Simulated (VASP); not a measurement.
Calculation: PBEsol GGA + U (Dudarev), VASP's PBE PAW potentials (set 64) (plane waves; VASP 6.6.1).

VASP input:

INCAR:
```
ALGO=Normal
EDIFF=1E-6
ENCUT=400
GGA=PS
ISIF=2
ISMEAR=-1
ISPIN=2
LASPH=.TRUE.
LCHARG=.FALSE.
LDAU=.TRUE.
LDAUJ=0 0 0
LDAUL=3 -1 -1
LDAUTYPE=2
LDAUU=3.0 0 0
LMAXMIX=6
LORBIT=11
LREAL=.FALSE.
LWAVE=.FALSE.
MAGMOM=3.0 0.0 0.0 0.0 0.0
NELM=100
PREC=Accurate
SIGMA=0.1
SYSTEM=ErLuO3
```

**KPOINTS**
```
K-points
0
Gamma
  5 5 5
0 0 0
```

### POSCAR
```
ErLuO3
1
    4.0276220000     0.0000000000     0.0000000000
    0.0000000000     4.0276220000     0.0000000000
    0.0000000000     0.0000000000     4.0276220000
Er Lu O
1 1 3
Direct
  0.0000000000   0.0000000000   0.0000000000
  0.5000000000   0.5000000000   0.5000000000
  0.0000000000   0.5000000000   0.5000000000
  0.5000000000   0.5000000000   0.0000000000
  0.5000000000   0.0000000000   0.5000000000
```

POTCAR, in this order: Er Lu O (PBE.64 set). Program: vasp_std.

At this cut-off the stress carries a Pulay error, which pulls relaxed volumes low. The moments were started parallel, and other spin orders were not tried in this run.

### Question
Estimate the energy per atom (σ→0), cell moment, pressure, band gap (on the k-mesh).

### Answer

The energy per atom (σ→0) is -7.785 eV/atom and the cell moment comes out as 2.72 μB. The band gap (on the k-mesh) is none (metal, semimetal or under 0.01 eV). The pressure is 13.94 GPa.

OSZICAR:
```
...
DAV:  32    -0.389985759606E+02    0.10175E-02   -0.15165E-03  2984   0.229E+00    0.759E-01
DAV:  33    -0.389987473754E+02   -0.17141E-03   -0.26148E-03  3000   0.521E-01    0.457E-01
DAV:  34    -0.389987589649E+02   -0.11589E-04   -0.18505E-04  3246   0.473E-01    0.298E-01
DAV:  35    -0.389988813246E+02   -0.12236E-03   -0.17446E-04  2976   0.622E-01    0.310E-01
DAV:  36    -0.389987579634E+02    0.12336E-03   -0.71495E-05  2858   0.508E-01    0.927E-02
DAV:  37    -0.389987621800E+02   -0.42167E-05   -0.26669E-05  2820   0.106E-01    0.733E-02
DAV:  38    -0.389987631273E+02   -0.94728E-06   -0.76188E-06  2114   0.210E-02
   1 F= -.38998763E+02 E0= -.38923416E+02  d E =-.150695E+00  mag=     2.7234
```

The structure was generated: ErLuO3 was put into an ordered model structure, which need not be its known phase. The cell was not relaxed at this level. The k-mesh is coarse (spacing up to 0.31 per Å, 2π included), so the numbers may not be converged in it. The run is one of a series of settings (LDAU = .TRUE., LDAUJ = 0 0 0, LDAUL = 3 -1 -1, LDAUTYPE = 2, LDAUU = 3.0 0 0 against the base run), some of them coarse on purpose. A gapless solution with U can be a metastable orbital state.
